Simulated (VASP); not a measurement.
Calculation: LDA (Ceperley-Alder, Perdew-Zunger), VASP's LDA PAW potentials (set 64) (plane waves; VASP 6.6.1).

The input files of a VASP run:

**INCAR**
```
! general
SYSTEM =CdI2
PREC   =Accurate
ENCUT  =400   ! plane-wave cut-off (eV)
LREAL  =.FALSE.   ! projection in real space or not
LASPH  =.TRUE.

! electronic loop
EDIFF  =1E-6
NELM   =100
ALGO   =Normal   ! blocked Davidson
LMAXMIX=4

! smearing
ISMEAR =0   ! Gaussian
SIGMA  =0.05   ! width (eV)

! ions
IBRION =2   ! conjugate gradients
NSW    =60   ! most ionic steps
ISIF   =3   ! ions, shape and volume
EDIFFG =-0.02

! output
LWAVE  =.FALSE.
LCHARG =.FALSE.
```

File KPOINTS:
```
Automatic mesh
0
Gamma
6 6 3
0 0 0
```

File POSCAR:
```
CdI2
1.0
  2.0833495876  -3.6084676087   0.0000000000
  2.0833495876   3.6084676087   0.0000000000
  0.0000000000   0.0000000000   6.6426940578
Cd I
1 2
Direct
  0.0000000000   0.0000000000   1.0000000000
  0.3333330000   0.6666670000   0.2547151981
  0.6666670000   0.3333330000   0.7452848019
```

POTCAR, in this order: Cd I (LDA.64 set). Program: vasp_std.

The resulting files:

### OUTCAR
```
 ion  position               nearest neighbor table
   1  0.000  0.000  0.000-   2 2.94   3 2.94   3 2.94   2 2.94   3 2.94   2 2.94
   2  0.333  0.667  0.255-   1 2.94   1 2.94   1 2.94
   3  0.667  0.333  0.745-   1 2.94   1 2.94   1 2.94
  LATTYP: Found a hexagonal cell.
 ALAT       =     4.1666994117
 C/A-ratio  =     1.5942340451
 Subroutine PRICEL returns:
 Original cell was already a primitive cell.
 Subroutine GETGRP returns: Found 12 space group operations
The static configuration has the point symmetry D_3d.
The dynamic configuration has the point symmetry D_3d.
 Subroutine INISYM returns: Found 12 space group operations
 Subroutine IBZKPT returns following result:
 Found     17 irreducible k-points:

 Following reciprocal coordinates:
            Coordinates               Weight
  0.000000  0.000000  0.000000      1.000000
  0.166667 -0.000000  0.000000      6.000000
  0.333333 -0.000000  0.000000      6.000000
  0.500000 -0.000000  0.000000      3.000000
  0.166667  0.166667  0.000000      6.000000
  0.333333  0.166667  0.000000     12.000000
  0.333333  0.333333  0.000000      2.000000
  0.000000  0.000000  0.333333      2.000000
  0.166667 -0.000000  0.333333      6.000000
 -0.000000  0.166667  0.333333      6.000000
  0.333333 -0.000000  0.333333      6.000000
 -0.000000  0.333333  0.333333      6.000000
  0.500000 -0.000000  0.333333      6.000000
  0.166667  0.166667  0.333333     12.000000
  0.333333  0.166667  0.333333     12.000000
 -0.166667  0.500000  0.333333     12.000000
  0.333333  0.333333  0.333333      4.000000
   k-points           NKPTS =     17   k-points in BZ     NKDIM =     17   number of bands    NBANDS=     17
   number of dos      NEDOS =    301   number of ions     NIONS =      3
   total plane-waves  NPLWV =  37632
   dimension x,y,z NGX =    28 NGY =   28 NGZ =   48
   dimension x,y,z NGXF=    56 NGYF=   56 NGZF=   96
   ions per type =               1   2
   PREC   = accura    normal or accurate (medium, high low for compatibility)
   ISTART =      0    job   : 0-new  1-cont  2-samecut
   ICHARG =      2    charge: 1-file 2-atom 10-const
   ISPIN  =      1    spin polarized calculation?
   LNONCOLLINEAR =      F non collinear calculations
   LSORBIT =      F    spin-orbit coupling
   INIWAV =      1    electr: 0-lowe 1-rand  2-diag
   ENCUT  =  400.0 eV  29.40 Ry    5.42 a.u.   6.79  6.79 10.83*2*pi/ulx,y,z
   NELM   =    100;   NELMIN=  2; NELMDL= -5     # of ELM steps
   EDIFF  = 0.1E-05   stopping-criterion for ELM
   LREAL  =      F    real-space projection
   NLSPLINE    = F    spline interpolate recip. space projectors
   LMAXMIX     =    4 max onsite mixed and CHGCAR
   VOSKOWN=      0    Vosko Wilk Nusair interpolation
   EDIFFG = -.2E-01   stopping-criterion for IOM
   NSW    =     60    number of steps for IOM
   NBLOCK =      1;   KBLOCK =     60    inner block; outer block
   IBRION =      2    ionic relax: 0-MD 1-quasi-New 2-CG
   NFREE  =      1    steps in history (QN), initial steepest desc. (CG)
   ISIF   =      3    stress and relaxation
   ISYM   =      2    0-nonsym 1-usesym 2-fastsym
   TEIN   =    0.0    initial temperature
   TEBEG  =    0.0;   TEEND  =   0.0 temperature during run
   SMASS  =  -3.00    Nose mass-parameter (am)
   PSTRESS=    0.0 pullay stress
   NELECT =      26.0000    total number of electrons
   EFERMI =   0.00;   METHOD = LEGACY
   ISMEAR =     0;   SIGMA  =   0.05  broadening in eV -4-tet -1-fermi 0-gaus
   IALGO  =     38    algorithm
   LDIAG  =      T    sub-space diagonalisation (order eigenvalues)
   IMIX   =      4    mixing-type and parameters
     AMIX     =   0.40;   BMIX     =  1.00
     AMIX_MAG =   1.60;   BMIX_MAG =  1.00
     AMIN     =   0.10
...
```

OSZICAR:
```
       N       E                     dE             d eps       ncg     rms          rms(c)
DAV:   1     0.140318090627E+03    0.14032E+03   -0.10222E+04   586   0.107E+03
DAV:   2     0.396361449414E-01   -0.14028E+03   -0.13720E+03   729   0.258E+02
DAV:   3    -0.736521609055E+01   -0.74049E+01   -0.73938E+01   656   0.612E+01
DAV:   4    -0.747686556496E+01   -0.11165E+00   -0.11164E+00   892   0.687E+00
DAV:   5    -0.747761760971E+01   -0.75204E-03   -0.75198E-03   733   0.454E-01    0.782E+00
DAV:   6    -0.720049188939E+01    0.27713E+00   -0.63943E-01   606   0.931E+00    0.617E+00
DAV:   7    -0.717270951901E+01    0.27782E-01   -0.22965E-01   666   0.334E+00    0.185E+00
DAV:   8    -0.716948113097E+01    0.32284E-02   -0.37050E-02   609   0.233E+00    0.452E-01
DAV:   9    -0.716922737029E+01    0.25376E-03   -0.25528E-03   684   0.586E-01    0.151E-01
DAV:  10    -0.716920834591E+01    0.19024E-04   -0.21848E-04   688   0.116E-01    0.381E-02
DAV:  11    -0.716920932185E+01   -0.97593E-06   -0.11571E-05   662   0.309E-02    0.138E-02
DAV:  12    -0.716920946028E+01   -0.13843E-06   -0.99403E-07   461   0.108E-02
   1 F= -.71692095E+01 E0= -.71692095E+01  d E =-.716921E+01
```

### OUTCAR
```
------------------------ aborting loop because EDIFF is reached ----------------------------------------
  FORCE on cell =-STRESS in cart. coord.  units (eV):
  Direction    XX          YY          ZZ          XY          YZ          ZX
  --------------------------------------------------------------------------------------
  Total       -0.0188838     -0.0188838     -0.0023869      0.0000000      0.0000000      0.0000000
  in kB       -0.3029285     -0.3029285     -0.0382894      0.0000000      0.0000000      0.0000000
  external PRESSURE =      -0.2147155 kB  Pullay stress =       0.0000000 kB
  volume of cell :       99.88
      direct lattice vectors                 reciprocal lattice vectors
     2.083349588 -3.608467609  0.000000000     0.239998128 -0.138562973  0.000000000
     2.083349588  3.608467609  0.000000000     0.239998128  0.138562973  0.000000000
     0.000000000  0.000000000  6.642694058     0.000000000  0.000000000  0.150541330
  FREE ENERGIE OF THE ION-ELECTRON SYSTEM (eV)
  ---------------------------------------------------
  free  energy   TOTEN  =        -7.1692094603 eV

  energy  without entropy=       -7.1692094603  energy(sigma->0) =       -7.16920946

 reached required accuracy - stopping structural energy minimisation
```
(Selected blocks of OUTCAR.)

The compound is CdI2 in the 1T layered structure. It was relaxed first, which changed the volume by -6 %. The start is the result of an earlier pass.
